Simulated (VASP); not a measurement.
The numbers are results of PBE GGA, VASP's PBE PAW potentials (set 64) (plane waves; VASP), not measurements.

The input files of a VASP run:

POSCAR:
```
As
3.7241950
  1.0000000000  -0.4930934068   0.0000000000
  1.0000000000   0.4930934068   0.0000000000
  0.7390638782   0.0000000000   0.8500309463
As
2
direct
  0.2270000000   0.2270000000   0.2270000000
  0.7764260000   0.7764260000   0.7730000000
```

**KPOINTS**
```
Automatic mesh
0
Gamma
11 11 10
0 0 0
```

INCAR:
```
! general
SYSTEM =As
PREC   =Accurate
ENCUT  =400
LREAL  =.FALSE.
LASPH  =.TRUE.

! electronic loop
EDIFF  =1E-6
NELM   =100
ALGO   =Normal
IMIX   =4
AMIX   =0.6
BMIX   =1.0
LMAXMIX=4

! smearing
ISMEAR =1
SIGMA  =0.1

! functional
GGA    =PE

! ions
ISIF   =2

! output
LWAVE  =.FALSE.
LCHARG =.FALSE.
```

POTCAR, in this order: As (PBE.64 set). Program: vasp_std.

**Question.** What does the run give for the energy per atom (σ→0), pressure, largest force, band gap (on the k-mesh)?

**Answer.** 
The energy per atom (σ→0) is -4.654 eV/atom and the band gap (on the k-mesh) is none (metal, semimetal or under 0.01 eV). The pressure is 4.06 GPa and the largest force is 0.397 eV/Å.

File OSZICAR:
```
...
DAV:   4    -0.932607866486E+01   -0.46363E-02   -0.46356E-02  7534   0.173E+00
DAV:   5    -0.932608959133E+01   -0.10926E-04   -0.10926E-04  6882   0.763E-02    0.342E+00
DAV:   6    -0.930867448032E+01    0.17415E-01   -0.15980E-02  6620   0.950E-01    0.165E+00
DAV:   7    -0.930694128385E+01    0.17332E-02   -0.79807E-03  6355   0.726E-01    0.136E-01
DAV:   8    -0.930700845578E+01   -0.67172E-04   -0.20511E-04  6485   0.982E-02    0.350E-02
DAV:   9    -0.930702413170E+01   -0.15676E-04   -0.18266E-05  7083   0.330E-02    0.268E-03
DAV:  10    -0.930702449316E+01   -0.36146E-06   -0.73652E-07  3893   0.686E-03
   1 F= -.93070245E+01 E0= -.93071121E+01  d E =0.262921E-03
```

The crystal is As in a distorted a7 structure: the cell is strained and the atoms are shifted off their symmetric sites, which lowers the symmetry to C2/m. Neither the cell nor the atoms were relaxed at this level, so the force and pressure are those of the distorted crystal. The run is one of a series of settings (AMIX = 0.6, BMIX = 1.0, IMIX = 4 against the base run), some of them coarse on purpose.
